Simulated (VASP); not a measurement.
A free stack of n layers of Bi₂Se₃, relaxed with PBE-D3(BJ): the PBE-D3(BJ) gap on the k-mesh (VASP, PAW, no spin-orbit coupling; a mesh can miss an indirect minimum) against n. Fit it as a straight line in 1/n.

```tsv
n	gap (eV)
1	0.92
2	0.53
3	0.40
4	0.34
```

Fit the rows as the text says and predict the value at 5.

The slope is 0.78 eV and the intercept, the limit of this form for large n, 0.14 eV. The line misses the rows by up to 0.00 and gives 0.30 at 5. The run gave 0.30, +0.00 from the line.

Runs of the series that failed, ran out of time, didn't relax or are held back are left out.

The cell is a sheet or thin cut with vacuum, built from Bi2Se3 (tetradymite).
